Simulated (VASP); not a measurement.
Input:

```
CELL_PARAMETERS angstrom
      0.00000     2.49267     2.49267
      2.49267     0.00000     2.49267
      2.49267     2.49267     0.00000
ATOMIC_POSITIONS crystal
  Li 0.00000 0.00000 0.00000
  Cl 0.50000 0.50000 0.50000
```

These are vdW-DF-cx, VASP's PBE PAW potentials (set 64) (plane waves; VASP 6.6.1) values and carry that method's errors. Settings: 520 eV cut-off, 9×9×9 Γ-centred mesh, Gaussian smearing of 0.050 eV, potentials Li_sv Cl.

Q: The job: LiCl (rock salt), 2 atoms, vdW-DF-cx, static run, 520 eV, 9×9×9 Γ-centred mesh. Roughly how much core time does it take on a busy server core?

A: About 20 core-seconds (one run on a shared machine, a rough figure). It had 35 irreducible k-points, 9 bands, up to 869 plane waves and 15 electronic steps.

The compound is LiCl in the rock salt structure. This cell is one point of a volume scan, at 0.94 of the reference volume.
